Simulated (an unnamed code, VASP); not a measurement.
# Te2Pt: VASP beside the unnamed code, part 3 of 3

Wanted: the spread between two codes on one cell, functional and k mesh. The cell is taken from a series of runs on this material, whose earlier steps may have relaxed, scaled, displaced or heated it; both programs get it as it stands.

VASP 6.6.1 and the unnamed code.

So far: Set-up; the unnamed code: zone-centre phonons, LDA, pair 1; VASP: zone-centre phonons, LDA, pair 1; Differences.

**5. VASP: zone-centre phonons, LDA, pair 2**

Level of this step: LDA; plane waves and PAW (Pt, Te) (VASP).

Second derivatives magnify differences that forces hide, and they need a tight electronic threshold.

INCAR

```
SYSTEM = Te2Pt
PREC = Accurate
ENCUT = 500
EDIFF = 1E-08
NELM = 120
ISMEAR = 0
SIGMA = 0.01
LREAL = .FALSE.
ALGO = Normal
GGA = PW92
NBANDS = 17
LASPH = .TRUE.
LORBIT = 11
LWAVE = .FALSE.
LCHARG = .FALSE.
ISIF = 2
IBRION = 8
GGA_COMPAT = .FALSE.
EFERMI = MIDGAP
NELMDL = -8
KPAR = 2
```

POSCAR

```
Te2Pt
1.0
    3.8587492046      0.0000000000      0.0000000000
   -1.9293746023      3.4099743245      0.0000000000
    0.0000000000      0.0000000000     30.4240000000
Pt Te
1 2
Direct
    0.0000000000      0.0000000000      0.3286878780
    0.3310557010      0.6621114021      0.3745603937
    0.6689442990      0.3378885979      0.2828153623
```

KPOINTS

```
Automatic mesh
0
Gamma
9 9 1
0 0 0
```

Potentials, in the order of the species: Pt and Te (LDA family, release 64).

On the command line:

```bash
$ mpirun -np 2 vasp_std
```

Numbers of over 12 decimals in the logs are rounded to 6 here.

The log of the run:

```text
[banner, memory and clock lines left out]
running    2 mpi-ranks, on    1 nodes
[...]
[... a notice as in an earlier step ...]

 LDA part: xc-table for (Slater(with rela. corr.)+PW92), standard interpolation
 POSCAR, INCAR and KPOINTS ok, starting setup
[...]
entering main loop
       N       E                     dE             d eps       ncg     rms          rms(c)
DAV:   1     0.162149102779E+03    0.16215E+03   -0.63076E+03   850   0.853E+02
DAV:   2     0.129295566076E+01   -0.16086E+03   -0.15200E+03  1407   0.150E+02
DAV:   3    -0.162152832038E+02   -0.17508E+02   -0.17225E+02  1119   0.616E+01
DAV:   4    -0.165301811335E+02   -0.31490E+00   -0.31466E+00  1281   0.983E+00
[...]
DAV:  30    -0.159447240844E+02   -0.14333E-07    0.30455E-10   961   0.494E-05    0.670E-05
DAV:  31    -0.159447240965E+02   -0.12039E-07    0.28893E-10   759   0.451E-05    0.508E-06
DAV:  32    -0.159447241009E+02   -0.44611E-08    0.34544E-10   846   0.165E-05
   1 F= -.15944724E+02 E0= -.15944724E+02  d E =0.000000E+00
[...]
RMM:   9    -0.423229763448E-01    0.14131E-06   -0.58825E-08  1553   0.139E-04    0.742E-05
RMM:  10    -0.423229416716E-01    0.34673E-07   -0.17716E-08  1545   0.514E-05    0.122E-05
RMM:  11    -0.423229512792E-01   -0.96076E-08   -0.17428E-08  1557   0.209E-05    0.428E-06
 first order change of Fermi-energy  -0.48286E+00
 force on displaced ion       2 direction 2 :   0.000  -7.860   0.073
 Linear response progress:
  Degree of freedom:   6/  6
       N       E                     dE             d eps       ncg     rms          rms(c)
RMM:   1    -0.784289049841E-01   -0.78429E-01    0.30513E-02  2008   0.108E+00
RMM:   2    -0.773733110268E-01    0.10556E-02   -0.18451E-03  1399   0.236E-01    0.158E-01
RMM:   3    -0.772047259312E-01    0.16859E-03   -0.16136E-04  1458   0.660E-02    0.107E-01
RMM:   4    -0.770783135725E-01    0.12641E-03   -0.12106E-04  1533   0.489E-02    0.222E-02
[...]
RMM:  16    -0.770926097236E-01   -0.15107E-07   -0.12182E-07  1622   0.375E-05    0.380E-05
RMM:  17    -0.770926537717E-01   -0.44048E-07   -0.14510E-08  1675   0.472E-05    0.103E-05
RMM:  18    -0.770926556439E-01   -0.18723E-08    0.23035E-08  1534   0.180E-05    0.562E-06
 first order change of Fermi-energy  -0.34366E-01
 force on displaced ion       2 direction 3 :   0.000   0.071  -9.673
 Linear response finished
```

Parts of OUTCAR (step 5):

```text
  Total        1.2547126      0.4283677      0.0652138      0.0000000     -0.0008913      0.0000000
  in kB        5.0215857      1.7144045      0.2609974      0.0000000     -0.0035671      0.0000000
  external PRESSURE =       2.3323292 kB  Pullay stress =       0.0000000 kB

 POSITION                                       TOTAL-FORCE (eV/Angst)
 -----------------------------------------------------------------------------------
      0.00000      0.00000     10.00000         0.000000      0.000000      0.000000
     -0.00000      2.25778     11.39563        -0.000000      0.000024      0.028681
      1.92937      1.15219      8.60437         0.000000     -0.000024     -0.028681
 -----------------------------------------------------------------------------------
    total drift:                                0.000001      0.000001     -0.000010

[... 2 further parts left out ...]
```

**6. The unnamed code: zone-centre phonons, LDA, pair 2**

The same cell, functional (in two slightly different forms) and mesh now go to the unnamed code, which takes its cutoff from its data sets.

The cell is taken from a series of runs on this material, whose earlier steps may have relaxed, scaled, displaced or heated it; both programs get it as it stands.

input.yaml

```yaml
crystal:
  lattice:
    - [3.8587492046, 0.0, 0.0]
    - [-1.9293746023, 3.4099743245, 0.0]
    - [0.0, 0.0, 30.424]
  atoms:
    - { symbol: Pt, position: [0.0, 0.0, 0.328687878] }
    - { symbol: Te, position: [0.3310557011, 0.6621114021, 0.3745603937] }
    - { symbol: Te, position: [0.6689442989, 0.3378885979, 0.2828153623] }
  periodic: [true, true, false]
kpoints:
  mp_grid: { grid: [9, 9, 1] }
hamiltonian:
  xc: lda
  pseudopotentials: { kind: paw, paw: { folder: soft_1 }, xc_functional: pbe }
scf:
  occupations: { method: fixed }
output:
  eigenvalues: true
phonons:
  method: dfpt
```

On the command line:

```bash
$ dft run input.yaml --threads 4 --pin off --max-ram 16384MiB --backend cpu --events-out ev --progress --plain --runs-dir out
```

The log of the run:

```text
[...]
Crystal: 3 atoms, lattice volume = 400.326 Å³
Basis set: ecut = 420 eV, 7913 PW (Γ), exchange–correlation on 54×54×432 points (8 copies of the dense FFT grid, shifted against one another)
Bands: 30, of which v1, the nominal top of the filled ones, is band 25 counted from 1 (24 counted from 0)
Symmetry: 4 space group operations
[...]
k-point 24: bands = [... 21 lower, -7.9155, -7.2006, -6.8554, -5.6875, -4.2787, -3.1663, -0.3159, 0.2354, ... 1 higher]
  ° read free of the cell's end (the report's vacuum.weakly_bound_levels)
[...]
ASR residual: 1.746e-4 → 0.000e0 eV/Å²; symmetrization residual: 6.322e-5 eV/Å²
[...]
ASR residual per site (eV/Å²): 1.75e-4 7.98e-5 9.45e-5
  Γ frequencies (cm⁻¹): 0.00 0.00 0.00 134.24 135.67 160.51 186.56 189.51 190.92
[...]
[key lines of the parts left out:]
SCF converged after 10 iterations
Free energy (F): -25901.653692 eV
Fermi energy:    -4.713858 eV
```

Run time: 98 s. Hardware: 4 threads of Arm Neoverse V2, shared host; peak memory 1.3 GiB.

**7. Side by side**

What differs besides the data sets and the points named for the pairs above, as far as they apply: the data sets hold 50 valence electrons in the unnamed code (on its PAW soft_1 files) and 22 in VASP. Total energies have different zeros and are not compared.

Both answers:

| quantity | unnamed code | VASP | difference |
| --- | --- | --- | --- |
| optical mode 1 (cm⁻¹) | 134.2 | 134.4 | -0.09 % |
| optical mode 2 (cm⁻¹) | 135.7 | 135.8 | -0.09 % |
| optical mode 3 (cm⁻¹) | 160.5 | 161.1 | -0.39 % |
| optical mode 4 (cm⁻¹) | 186.6 | 186.9 | -0.17 % |
| optical mode 5 (cm⁻¹) | 189.5 | 189.7 | -0.08 % |
| optical mode 6 (cm⁻¹) | 190.9 | 191.0 | -0.02 % |

Modes are paired by rising frequency, not by their patterns, so a pair may set unlike modes beside each other; they are those without the splitting of longitudinal modes. Where the cell holds vacuum, a pressure given here is an average over it and none of the material.

**8. Results**

| Property | Result |
| --- | --- |
| r.m.s. difference of the optical zone-centre modes, each program's sorted by frequency (zone-centre phonons, LDA, pair 1) | 0.28 cm⁻¹ |
| r.m.s. difference of the optical zone-centre modes, each program's sorted by frequency (zone-centre phonons, LDA, pair 2) | 0.30 cm⁻¹ |

What this shows: The r.m.s. difference of the optical zone-centre modes, each program's sorted by frequency is 0.28 cm⁻¹ (zone-centre phonons, LDA, pair 1). The data sets hold unlike numbers of valence electrons (50 in the unnamed code and 22 in VASP), so part of the differences may come from the potentials. How closely two codes agree says nothing of how well the functional describes the real material.

[Lines on the potential files, build, host, timing and source positions are cut from VASP's logs without a mark.]

[Logs are printed without paths, hosts, clocks, repeated set-up lines and the standing remarks that a program may print on its own settings, such as how far it seeks lower states.]

[Hosts, paths, dates, database ids (printed as entryN), source tags and the programs' standing remarks are cut or masked in the printed files.]

[VASP runs that did not converge can be left out without a line of their own.]
